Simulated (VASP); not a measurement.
VASP runs on Nb (bcc) share one base input (PBE GGA, plane waves, VASP's PBE PAW potentials (set 64)) and change the settings named in each case.

POSCAR:
```
Nb
1
   -1.6502080000     1.6386780000     1.6279800000
    1.6502080000    -1.6386780000     1.6279800000
    1.6502080000     1.6386780000    -1.6279800000
Nb
1
Direct
  0.0000000000   0.0000000000   0.0000000000
```

File KPOINTS:
```
Automatic mesh
0
Gamma
 14 14 14
```

**INCAR**
```
SYSTEM = Nb
PREC = Accurate; ENCUT = 400; LREAL = F
LASPH = T
EDIFF = 1E-6; NELM = 100; ALGO = Normal
LMAXMIX = 4
ISMEAR = 1; SIGMA = 0.1
GGA = PE
ISIF = 2
LWAVE = F; LCHARG = F
```

POTCAR, in this order: Nb_sv (PBE.64 set). Program: vasp_std.

```json
[
 {"change": "base run", "E(σ→0) (eV/atom)": "-10.1997", "pressure (GPa)": "4.37", "−TS (eV)": "0.0001", "plane waves": "334"},
 {"change": "ENCUT = 150", "E(σ→0) (eV/atom)": "-5.7966", "pressure (GPa)": "-391.91", "−TS (eV)": "0.0000", "plane waves": "80"},
 {"change": "ENCUT = 200", "E(σ→0) (eV/atom)": "-9.9018", "pressure (GPa)": "-75.72", "−TS (eV)": "-0.0009", "plane waves": "135"},
 {"change": "ENCUT = 250", "E(σ→0) (eV/atom)": "-10.2116", "pressure (GPa)": "-3.77", "−TS (eV)": "0.0001", "plane waves": "164"},
 {"change": "ENCUT = 450", "E(σ→0) (eV/atom)": "-10.2017", "pressure (GPa)": "4.70", "−TS (eV)": "0.0001", "plane waves": "394"},
 {"change": "ENCUT = 500", "E(σ→0) (eV/atom)": "-10.2026", "pressure (GPa)": "4.94", "−TS (eV)": "0.0001", "plane waves": "466"},
 {"change": "ENCUT = 700", "E(σ→0) (eV/atom)": "-10.2030", "pressure (GPa)": "5.04", "−TS (eV)": "0.0001", "plane waves": "751"}
]
```

Left out are runs that ran out of time, are held back, or changed the cell or the kind of run, fixed moments of cells without a moment, rows past the twelfth, gaps on odd meshes, pressures of charged cells and columns that move by less than the noise.

The compound is Nb in the bcc structure. The cell was not relaxed at this level, it is distorted from the ideal structure.
